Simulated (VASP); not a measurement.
Output of a VASP run:

File OSZICAR:
```
       N       E                     dE             d eps       ncg     rms          rms(c)
DAV:   1     0.212007779398E+02    0.21201E+02   -0.46092E+03 12956   0.137E+03
DAV:   2    -0.605571288772E+01   -0.27256E+02   -0.26205E+02 12701   0.162E+02
DAV:   3    -0.642246704640E+01   -0.36675E+00   -0.36625E+00 14211   0.250E+01
DAV:   4    -0.642580633228E+01   -0.33393E-02   -0.33388E-02 14040   0.209E+00
DAV:   5    -0.642588960809E+01   -0.83276E-04   -0.83274E-04 13951   0.282E-01    0.108E+01
DAV:   6    -0.567339082081E+01    0.75250E+00   -0.14512E+01 13253   0.635E+01    0.529E+00
DAV:   7    -0.543416628940E+01    0.23922E+00   -0.20773E+00 13328   0.228E+01    0.225E+00
DAV:   8    -0.541509071559E+01    0.19076E-01   -0.24769E-02 17884   0.186E+00    0.964E-01
DAV:   9    -0.541320896321E+01    0.18818E-02   -0.11984E-03 18572   0.334E-01    0.256E-01
DAV:  10    -0.541280799513E+01    0.40097E-03   -0.46684E-04 16274   0.177E-01    0.350E-02
DAV:  11    -0.541281406295E+01   -0.60678E-05   -0.11686E-05 16266   0.472E-02    0.280E-02
DAV:  12    -0.541281515761E+01   -0.10947E-05   -0.15646E-06 15911   0.150E-02    0.495E-03
DAV:  13    -0.541281541506E+01   -0.25745E-06   -0.28480E-07 10583   0.619E-03    0.179E-03
DAV:  14    -0.541281541605E+01   -0.98748E-09   -0.11086E-08  6536   0.161E-03
   1 F= -.54128154E+01 E0= -.54128641E+01  d E =0.146014E-03  mag=     0.5799
```

### OUTCAR
```
------------------------ aborting loop because EDIFF is reached ----------------------------------------
  FORCE on cell =-STRESS in cart. coord.  units (eV):
  Direction    XX          YY          ZZ          XY          YZ          ZX
  --------------------------------------------------------------------------------------
  Total        1.4312000      1.4312000      1.0040977      0.0000000      0.0000000      0.0000000
  in kB      229.6229564    229.6229564    161.0982967      0.0000000      0.0000000      0.0000000
  external PRESSURE =     206.7814032 kB  Pullay stress =       0.0000000 kB
  volume of cell :        9.99
      direct lattice vectors                 reciprocal lattice vectors
     0.000000000  1.686083010  1.756336469    -0.296545305  0.296545305  0.284683493
     1.686083010  0.000000000  1.756336469     0.296545305 -0.296545305  0.284683493
     1.686083010  1.686083010  0.000000000     0.296545305  0.296545305 -0.284683493
 POSITION                                       TOTAL-FORCE (eV/Angst)
 -----------------------------------------------------------------------------------
      0.00000      0.00000      0.00000         0.000000     -0.000000      0.000000
 -----------------------------------------------------------------------------------
    total drift:                                0.000000      0.000000      0.000000
  FREE ENERGIE OF THE ION-ELECTRON SYSTEM (eV)
  ---------------------------------------------------
  free  energy   TOTEN  =        -5.4128154160 eV

  energy  without entropy=       -5.4129614303  energy(sigma->0) =       -5.41286409

 total charge

# of ion       s       p       d       tot
------------------------------------------
    1        0.535   0.579   8.363   9.477

 magnetization (x)

# of ion       s       p       d       tot
------------------------------------------
    1       -0.006  -0.024   0.614   0.584
```
(Selected blocks of OUTCAR.)

**POSCAR**
```
Ni
1
    0.0000000000     1.6860830097     1.7563364685
    1.6860830097     0.0000000000     1.7563364685
    1.6860830097     1.6860830097     0.0000000000
Ni
1
Direct
  0.0000000000   0.0000000000   0.0000000000
```

Problem. Write an INCAR and KPOINTS that could have produced this output.

Solution. One answer among several that fit: the input of the run itself, PBE GGA, plane waves, VASP's PBE PAW potentials (set 64).

File KPOINTS:
```
Automatic
0
G
  16 16 16
0 0 0
```

**INCAR**
```
SYSTEM = Ni
PREC = Accurate; ENCUT = 480; LREAL = F
LASPH = T
EDIFF = 1E-7; NELM = 100; ALGO = Normal
LMAXMIX = 4
ISMEAR = 1; SIGMA = 0.1
GGA = PE
ISPIN = 2; MAGMOM = 0.6
ISIF = 2
LWAVE = F; LCHARG = F; LORBIT = 10
```

POTCAR, in this order: Ni (PBE.64 set). Program: vasp_std.

The compound is Ni in the fcc structure. This cell was strained or had an atom moved on purpose.
